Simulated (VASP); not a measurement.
All values below come from PBE GGA with spin-orbit coupling, VASP's PBE PAW potentials (set 64) (plane waves; VASP 6.6.1).

A VASP calculation is set up with these files.

### INCAR
```
ALGO = Normal
EDIFF = 1E-6
ENCUT = 400
GGA = PE
GGA_COMPAT = .False.
ISIF = 2
ISMEAR = 0
LASPH = .True.
LCHARG = .False.
LMAXMIX = 6
LNONCOLLINEAR = .True.
LORBIT = 11
LREAL = .False.
LSORBIT = .True.
LWAVE = .False.
MAGMOM = 0.0 0.0 0.0 0.0 0.0 0.0 0.0 0.0 0.0
NELM = 100
PREC = Accurate
SIGMA = 0.1
SYSTEM = W2C
```

POSCAR:
```
W2C
1
    3.1016720000     0.0000000000     0.0000000000
   -1.5508360000     2.6861260000     0.0000000000
    0.0000000000     0.0000000000     4.7266180000
W C
2 1
Direct
  0.3333330000   0.6666670000   0.7463300000
  0.6666670000   0.3333330000   0.2536700000
  0.0000000000   0.0000000000   0.0000000000
```

**KPOINTS**
```
kpoints
0
Gamma
  10 10 6
```

POTCAR, in this order: W_sv C (PBE.64 set). Program: vasp_ncl.

Output of the run:

**OUTCAR**
```
 ion  position               nearest neighbor table
   1  0.333  0.667  0.746-   3 2.16   3 2.16   3 2.16   2 2.94   2 2.94   2 2.94   2 2.99   2 2.99
                             2 2.99
   2  0.667  0.333  0.254-   3 2.16   3 2.16   3 2.16   1 2.94   1 2.94   1 2.94   1 2.99   1 2.99
                             1 2.99
   3  0.000  0.000  0.000-   1 2.16   2 2.16   1 2.16   2 2.16   2 2.16   1 2.16
  LATTYP: Found a hexagonal cell.
 ALAT       =     3.1016720000
 C/A-ratio  =     1.5238935645
 Subroutine PRICEL returns:
 Original cell was already a primitive cell.
 Subroutine GETGRP returns: Found 12 space group operations
The static configuration has the point symmetry D_3d.
The dynamic configuration has the point symmetry D_3d.
The overall configuration has the point symmetry D_3d.
 Subroutine INISYM returns: Found 12 space group operations
 Subroutine IBZKPT returns following result:
 Found     72 irreducible k-points:

 Following reciprocal coordinates:
            Coordinates               Weight
  0.000000  0.000000  0.000000      1.000000
  0.100000 -0.000000  0.000000      6.000000
  0.200000 -0.000000  0.000000      6.000000
  0.300000  0.000000  0.000000      6.000000
  0.400000  0.000000  0.000000      6.000000
  0.500000  0.000000  0.000000      3.000000
  0.100000  0.100000  0.000000      6.000000
  0.200000  0.100000  0.000000     12.000000
  0.300000  0.100000  0.000000     12.000000
  0.400000  0.100000  0.000000     12.000000
  0.200000  0.200000  0.000000      6.000000
  0.300000  0.200000  0.000000     12.000000
  0.400000  0.200000  0.000000      6.000000
  0.300000  0.300000  0.000000      6.000000
  0.000000  0.000000  0.166667      2.000000
  0.100000 -0.000000  0.166667      6.000000
  0.000000  0.100000  0.166667      6.000000
  0.200000 -0.000000  0.166667      6.000000
  0.000000  0.200000  0.166667      6.000000
  0.300000  0.000000  0.166667      6.000000
  0.000000  0.300000  0.166667      6.000000
  0.400000  0.000000  0.166667      6.000000
  0.000000  0.400000  0.166667      6.000000
  0.500000  0.000000  0.166667      6.000000
  0.100000  0.100000  0.166667     12.000000
  0.200000  0.100000  0.166667     12.000000
 -0.100000  0.300000  0.166667     12.000000
  0.300000  0.100000  0.166667     12.000000
 -0.100000  0.400000  0.166667     12.000000
  0.400000  0.100000  0.166667     12.000000
 -0.100000  0.500000  0.166667     12.000000
  0.200000  0.200000  0.166667     12.000000
  0.300000  0.200000  0.166667     12.000000
 -0.200000  0.500000  0.166667     12.000000
  0.400000  0.200000  0.166667     12.000000
  0.300000  0.300000  0.166667     12.000000
  0.000000  0.000000  0.333333      2.000000
  0.100000 -0.000000  0.333333      6.000000
  0.000000  0.100000  0.333333      6.000000
  0.200000 -0.000000  0.333333      6.000000
   k-points           NKPTS =     72   k-points in BZ     NKDIM =     72   number of bands    NBANDS=     40
   number of dos      NEDOS =    301   number of ions     NIONS =      3
   total plane-waves  NPLWV =  12800
   dimension x,y,z NGX =    20 NGY =   20 NGZ =   32
   dimension x,y,z NGXF=    40 NGYF=   40 NGZF=   64
   ions per type =               2   1
   PREC   = accura    normal or accurate (medium, high low for compatibility)
   ISTART =      0    job   : 0-new  1-cont  2-samecut
   ICHARG =      2    charge: 1-file 2-atom 10-const
   ISPIN  =      1    spin polarized calculation?
   LNONCOLLINEAR =      T non collinear calculations
   LSORBIT =      T    spin-orbit coupling
   INIWAV =      1    electr: 0-lowe 1-rand  2-diag
   ENCUT  =  400.0 eV  29.40 Ry    5.42 a.u.   5.06  5.06  7.71*2*pi/ulx,y,z
...
```

### OSZICAR
```
       N       E                     dE             d eps       ncg     rms          rms(c)
DAV:   1     0.359965177726E+03    0.35997E+03   -0.16044E+04  5776   0.156E+03
DAV:   2    -0.164522818504E+02   -0.37642E+03   -0.36358E+03  5984   0.520E+02
DAV:   3    -0.396276879077E+02   -0.23175E+02   -0.22272E+02  7128   0.125E+02
DAV:   4    -0.403546337469E+02   -0.72695E+00   -0.70958E+00  7224   0.194E+01
DAV:   5    -0.403715507826E+02   -0.16917E-01   -0.16854E-01  6872   0.287E+00    0.352E+01
DAV:   6    -0.367244059547E+02    0.36471E+01   -0.21623E+01  7424   0.302E+01    0.117E+01
DAV:   7    -0.365260964940E+02    0.19831E+00   -0.14027E+00  6712   0.920E+00    0.512E+00
DAV:   8    -0.365019727961E+02    0.24124E-01   -0.16970E-01  6544   0.284E+00    0.129E+00
DAV:   9    -0.364962324899E+02    0.57403E-02   -0.13535E-02  7464   0.925E-01    0.486E-01
DAV:  10    -0.364952829959E+02    0.94949E-03   -0.73970E-03  7424   0.648E-01    0.144E-01
DAV:  11    -0.364951289378E+02    0.15406E-03   -0.32943E-03  7416   0.438E-01    0.571E-02
DAV:  12    -0.364950650816E+02    0.63856E-04   -0.66162E-04  7552   0.165E-01    0.310E-02
DAV:  13    -0.364950598410E+02    0.52406E-05   -0.33493E-05  6648   0.427E-02    0.965E-03
DAV:  14    -0.364950590868E+02    0.75423E-06   -0.13564E-05  5704   0.166E-02    0.737E-03
DAV:  15    -0.364950588761E+02    0.21072E-06   -0.21146E-06  5464   0.105E-02
   1 F= -.36495059E+02 E0= -.36488013E+02  d E =-.140910E-01  mag=    -0.0000    -0.0000    -0.0000
```

**OUTCAR**
```
------------------------ aborting loop because EDIFF is reached ----------------------------------------
  FORCE on cell =-STRESS in cart. coord.  units (eV):
  Direction    XX          YY          ZZ          XY          YZ          ZX
  --------------------------------------------------------------------------------------
  Total       -2.5970504     -2.5970490     -2.5475117      0.0000000     -0.0000000     -0.0000000
  in kB     -105.6618493   -105.6617906   -103.6463494      0.0000000     -0.0000000     -0.0000000
  external PRESSURE =    -104.9899964 kB  Pullay stress =       0.0000000 kB
  volume of cell :       39.38
      direct lattice vectors                 reciprocal lattice vectors
     3.101672000  0.000000000  0.000000000     0.322406754  0.186141678  0.000000000
    -1.550836000  2.686126000  0.000000000     0.000000000  0.372283355  0.000000000
     0.000000000  0.000000000  4.726618000     0.000000000  0.000000000  0.211567764
  FREE ENERGIE OF THE ION-ELECTRON SYSTEM (eV)
  ---------------------------------------------------
  free  energy   TOTEN  =       -36.4950588761 eV

  energy  without entropy=      -36.4809679148  energy(sigma->0) =      -36.48801340

 total charge

# of ion       s       p       d       tot
------------------------------------------
    1        2.329   6.328   3.350  12.007
    2        2.329   6.328   3.350  12.007
    3        0.874   1.566   0.000   2.440
--------------------------------------------------
tot          5.531  14.221   6.701  26.453

 magnetization (x)

# of ion       s       p       d       tot
------------------------------------------
    1        0.000   0.000   0.000   0.000
    2       -0.000   0.000   0.000   0.000
    3       -0.000   0.000   0.000   0.000
--------------------------------------------------
tot         -0.000   0.000   0.000   0.000

 magnetization (y)

# of ion       s       p       d       tot
------------------------------------------
    1        0.000   0.000   0.000   0.000
    2        0.000   0.000   0.000   0.000
    3        0.000   0.000   0.000   0.000
--------------------------------------------------
tot          0.000   0.000   0.000   0.000

 magnetization (z)

# of ion       s       p       d       tot
------------------------------------------
    1        0.000   0.000   0.000   0.000
    2        0.000   0.000   0.000   0.000
    3        0.000   0.000   0.000   0.000
--------------------------------------------------
tot          0.000   0.000   0.000   0.000

 Ion:    1  E_soc:     -1.5445056

 Ion:    2  E_soc:     -1.5445056

 Ion:    3  E_soc:     -0.0002974
```
(Selected blocks of OUTCAR.)

At this cut-off the stress carries a Pulay error, which pulls relaxed volumes low.

The structure is a computed database's W2C entry with its cell scaled, so the large negative pressure is that of a stretched cell, not of the equilibrium crystal; how the phase stands against other phases isn't given here. The cell was not relaxed at this level. The run is one of a series of settings (GGA_COMPAT = .FALSE., LNONCOLLINEAR = .TRUE., LSORBIT = .TRUE., MAGMOM = 0.0 0.0 0.0 0.0 0.0 0.0 0.0 0.0 0.0, program vasp_ncl against the base run), some of them coarse on purpose.
